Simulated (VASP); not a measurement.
# VASP 6.6.1 run: LaSb

INCAR

```
LCHARG = .FALSE.
ISMEAR = -1
NELMIN = 4
LREAL = .FALSE.
PREC = Accurate
IBRION = -1
LASPH = .TRUE.
LWAVE = .FALSE.
ISPIN = 2
NBANDS = 15
GGA = PE
ISIF = 2
ENCUT = 520
NELM = 81
NSW = 0
SIGMA = 0.02
MAGMOM = 0.5 0.5
EDIFF = 1E-7
```

KPOINTS

```
KPOINTS created by Atomic Simulation Environment
0
Gamma
6 6 6
0 0 0
```

POSCAR

```
La Sb
 1.0000000000000000
     0.0974708620000000    3.7344433241999999    3.7344433241999999
     3.7344433241999999    0.0974708620000000    3.7344433241999999
     3.7344433241999999    3.7344433241999999    0.0974708620000000
 La  Sb
   1   1
Cartesian
  0.0192094404570477  0.0192094404570477  0.0192094404570477
  1.8723799371429515  1.8723799371429515  1.8723799371429515
```

The recommended PBE PAW datasets give the neutral cell 16 valence electrons.

Command

```
mpirun -np 1 vasp_std
```

Problem. How does this run end, and what does it give?

Solution. It converged. Results: pressure -1.1 GPa; magnetic moment of the cell 0.00 μB.

OSZICAR

```
N       E                     dE             d eps       ncg     rms          rms(c)
DAV:   1     0.141571716133E+03    0.14157E+03   -0.50391E+03  1920   0.103E+03
DAV:   2     0.644425438005E+01   -0.13513E+03   -0.12616E+03  2612   0.176E+02
DAV:   3    -0.982462407897E+01   -0.16269E+02   -0.15991E+02  2809   0.103E+02
DAV:   4    -0.107590496766E+02   -0.93443E+00   -0.93270E+00  3443   0.204E+01
DAV:   5    -0.107829758678E+02   -0.23926E-01   -0.23914E-01  2626   0.323E+00    0.395E+00
DAV:   6    -0.104983318976E+02    0.28464E+00   -0.88616E-01  2772   0.374E+00    0.236E+00
DAV:   7    -0.104568474404E+02    0.41484E-01   -0.36625E-01  3169   0.300E+00    0.121E+00
DAV:   8    -0.104710692654E+02   -0.14222E-01   -0.52981E-02  2909   0.189E+00    0.664E-01
DAV:   9    -0.104743539066E+02   -0.32846E-02   -0.12373E-02  3594   0.112E+00    0.320E-01
DAV:  10    -0.104738128526E+02    0.54105E-03   -0.28142E-03  2917   0.664E-01    0.146E-01
DAV:  11    -0.104740471551E+02   -0.23430E-03   -0.77279E-04  2938   0.288E-01    0.649E-02
DAV:  12    -0.104742076410E+02   -0.16049E-03   -0.28953E-04  2769   0.131E-01    0.437E-02
DAV:  13    -0.104742984688E+02   -0.90828E-04   -0.19207E-04  2730   0.129E-01    0.226E-02
DAV:  14    -0.104743046313E+02   -0.61626E-05   -0.32933E-05  2914   0.617E-02    0.704E-03
DAV:  15    -0.104743095850E+02   -0.49536E-05   -0.12688E-05  3289   0.237E-02    0.450E-03
DAV:  16    -0.104743113448E+02   -0.17598E-05   -0.34956E-06  2466   0.119E-02    0.244E-03
DAV:  17    -0.104743114655E+02   -0.12070E-06   -0.62579E-07  3182   0.719E-03    0.694E-04
DAV:  18    -0.104743115794E+02   -0.11386E-06   -0.81344E-08  2134   0.241E-03    0.434E-04
DAV:  19    -0.104743115814E+02   -0.20693E-08   -0.17335E-08  1702   0.150E-03
   1 F= -.10474312E+02 E0= -.10474312E+02  d E =-.510204E-12  mag=    -0.0000
```

On sound settings PBE gives a gap of 1.34 eV on its mesh and a pressure of -1.1 GPa for the intended cell.

The VASP run behind this (2 atoms in its input) took 65 s (wall time) on one MPI rank of Intel Xeon 6975P-C. The host was shared with other jobs.
